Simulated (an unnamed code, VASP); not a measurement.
# B9C41 (B-doped (5,5) graphene nanotube bundle) in two plane-wave programs, part 2 of 2

One calculation is typed for both programs; each brings its own data sets. How far apart do they land? Of the first pair: The structure shown is the start of the unnamed-code relaxation below; VASP solves that cell, so the two are compared at the walk's first step.

VASP 6.6.1 and the unnamed code.

So far: Set-up; the unnamed code: relaxation, PBEsol; VASP: single point, PBEsol, start cell, pair 1.

## (3) VASP: single point, PBEsol, start cell, pair 1 (continued)

Level of this step: PBEsol; plane waves and PAW (C, B) (VASP).

Numbers of over 12 decimals in the logs are rounded to 6 here.

OUTCAR, selected parts (step 3):

```text
  FREE ENERGIE OF THE ION-ELECTRON SYSTEM (eV)
  ---------------------------------------------------
  free  energy   TOTEN  =      -878.6367308915 eV

  energy  without entropy=     -878.4733414423  energy(sigma->0) =     -878.55503617
```

The run ends at a pressure of -2.36 GPa, with forces up to 7.9 eV/Å.

## (4) Comparison

Known differences besides the potentials themselves: the cutoff is 420 eV in the unnamed code and 520 eV in VASP (PREC = Accurate, projectors in real space); the unnamed code makes its cores anew for this functional, VASP keeps those of its PBE data sets. Total energies have different zeros and are not compared.

Forces on 10 of the 100 atoms, those with the largest forces and the largest differences (eV/Å; atoms numbered as in POSCAR):

| atom | unnamed code x, y, z | VASP x, y, z |
| --- | --- | --- |
| C22 | -2.351, -0.504, 0.870 | -2.344, -0.496, 0.867 |
| C36 | 0.768, -1.012, -0.936 | 0.772, -0.968, -0.940 |
| C58 | -0.871, 1.207, -0.367 | -0.906, 1.194, -0.346 |
| C75 | 0.555, -1.213, 0.221 | 0.541, -1.208, 0.260 |
| B84 | 0.444, -3.561, -0.250 | 0.430, -3.570, -0.252 |
| B89 | 2.609, -2.019, -6.182 | 2.625, -2.013, -6.198 |
| B90 | -3.188, 2.064, 6.856 | -3.188, 2.083, 6.868 |
| B94 | -6.273, -1.453, 0.081 | -6.289, -1.474, 0.084 |
| B95 | 6.606, 1.803, 0.004 | 6.625, 1.790, 0.003 |
| B99 | -0.301, 3.349, 0.836 | -0.317, 3.358, 0.834 |

The forces differ by 14 meV/Å r.m.s., which is 1.3 % of the r.m.s. force of 1.083 eV/Å (both taken over all components). Where the cell holds vacuum, a pressure given here is an average over it and none of the material.

## (5) the unnamed code: relaxation, PBEsol

This run makes the geometry at which the two programs are then compared.

The structure compared here is the end of the unnamed-code relaxation.

This is the run of step 2 again, met here at its other cell.

## (6) VASP: single point, PBEsol, relaxed atoms in a fixed cell, pair 2

The same cell, functional, mesh and smearing now go to VASP, with its own data sets.

Input file INCAR:

```
SYSTEM = B9C41
PREC = Accurate
ENCUT = 520
EDIFF = 1E-06
NELM = 120
ISMEAR = -1
SIGMA = 0.05
LREAL = Auto
ALGO = Normal
GGA = PS
NBANDS = 264
LORBIT = 11
LWAVE = .FALSE.
LCHARG = .FALSE.
ISIF = 2
LASPH = .TRUE.
GGA_COMPAT = .FALSE.
KPAR = 4
```

Input file POSCAR:

```
B9C41
1.0
   10.0813500000      0.0000000000      0.0000000000
   -5.0406700000      8.7307000000      0.0000000000
    0.0000000000      0.0000000000     12.7436000000
C B
82 18
Direct
    0.3241000000      0.0269000000      0.0793200000
    0.3427000000      0.1096700000      0.9844300000
    0.3290200000      0.2418300000      0.9818000000
    0.3083700000      0.3032900000      0.0804600000
    0.2217900000      0.3780100000      0.0844100000
    0.1672100000      0.3959200000      0.1847200000
    0.0213600000      0.4376100000      0.9748200000
    0.7836800000      0.2216500000      0.0907800000
    0.7421500000      0.1327800000      0.1872000000
    0.6512500000      0.8845800000      0.0889700000
    0.6662400000      0.7525100000      0.0851900000
    0.6895100000      0.6927300000      0.1845100000
    0.7524200000      0.5953400000      0.1842200000
    0.9734400000      0.5794200000      0.0881400000
    0.0555600000      0.6482400000      0.1856200000
    0.1904700000      0.7892900000      0.1830900000
    0.2455500000      0.8653200000      0.0803000000
    0.3384400000      0.0287700000      0.2846100000
    0.3487600000      0.2618800000      0.1772600000
    0.3273200000      0.3154700000      0.2749700000
    0.2297900000      0.3783700000      0.2821200000
    0.1697400000      0.3962300000      0.3841300000
    0.0296800000      0.3984600000      0.1826600000
    0.7886300000      0.2135200000      0.2840300000
    0.7420600000      0.1322200000      0.3821700000
    0.6755800000      0.9665200000      0.1865600000
    0.6666600000      0.8921900000      0.2850900000
    0.6713000000      0.7533000000      0.2848400000
    0.6921800000      0.6965400000      0.3853900000
    0.7641500000      0.6057500000      0.3889600000
[... 64 atom lines left out ...]
    0.9862600000      0.5576900000      0.6791000000
    0.3325500000      0.0272900000      0.8832700000
    0.1644500000      0.4082100000      0.9799100000
    0.0399500000      0.4492600000      0.7795400000
    0.7253400000      0.1430000000      0.9862400000
    0.9647100000      0.5704300000      0.8837100000
```

Input file KPOINTS:

```
Automatic mesh
0
Gamma
2 2 1
0 0 0
```

Potentials, in the order of the species: C and B (PBE family, release 64).

On the command line:

```sh
$ mpirun -np 8 vasp_std
```

The program printed:

```text
[banner, memory and clock lines left out]
running    8 mpi-ranks, on    1 nodes
[...]
[... a notice as in an earlier step ...]

 [... a notice as in an earlier step ...]

 LDA part: xc-table for (Slater+PW92), standard interpolation
 POSCAR, INCAR and KPOINTS ok, starting setup
[...]
entering main loop
       N       E                     dE             d eps       ncg     rms          rms(c)
DAV:   1     0.174175196330E+04    0.17418E+04   -0.18295E+05  2120   0.131E+03
DAV:   2    -0.740931197611E+03   -0.24827E+04   -0.23404E+04  2656   0.286E+02
DAV:   3    -0.943964236362E+03   -0.20303E+03   -0.19914E+03  2496   0.800E+01
DAV:   4    -0.949827546533E+03   -0.58633E+01   -0.58335E+01  2680   0.146E+01
[...]
DAV:  17    -0.884979550982E+03   -0.15809E-05   -0.88078E-06  2352   0.640E-03    0.366E-03
DAV:  18    -0.884979552903E+03   -0.19213E-05   -0.27997E-06  1904   0.332E-03    0.149E-03
DAV:  19    -0.884979553542E+03   -0.63827E-06   -0.46252E-07  1560   0.142E-03
   1 F= -.88497955E+03 E0= -.88493406E+03  d E =-.909830E-01
```

Hardware: 8 MPI ranks of AMD EPYC 7R43 (Zen 3), shared host.

Parts of OUTCAR (step 6):

```text
  FREE ENERGIE OF THE ION-ELECTRON SYSTEM (eV)
  ---------------------------------------------------
  free  energy   TOTEN  =      -884.9795535416 eV

  energy  without entropy=     -884.8885705157  energy(sigma->0) =     -884.93406203
```

The run ends at a pressure of -1.12 GPa, with forces up to 0.055 eV/Å.

## (7) Comparison

The largest component of a force difference here is 47 meV/Å. Where the cell holds vacuum, a pressure given here is an average over it and none of the material.

## (8) Summary of results

| Quantity | Value |
| --- | --- |
| r.m.s. force difference (single point, PBEsol, start cell, pair 1) | 1.3 % of the r.m.s. force |
| r.m.s. force difference (single point, PBEsol, relaxed atoms in a fixed cell, pair 2) | 15 meV/Å |

The r.m.s. force difference is 15 meV/Å (single point, PBEsol, relaxed atoms in a fixed cell, pair 2), beyond the 12 meV/Å picked in this series as the mark of a large difference. What causes the difference of the single point, PBEsol, relaxed atoms in a fixed cell, pair 2 pair stays open here. Such differences can come from data sets, numerical settings and the points named under the comparisons, not from the functional's error against experiment.

[Lines on the potential files, build, host, timing and source positions are cut from VASP's logs without a mark.]

[Logs are printed without paths, hosts, clocks, repeated set-up lines and the standing remarks that a program may print on its own settings, such as how far it seeks lower states.]

[Hosts, paths, dates, database ids (printed as entryN), source tags and the programs' standing remarks are cut or masked in the printed files.]

[VASP runs that did not converge can be left out without a line of their own.]
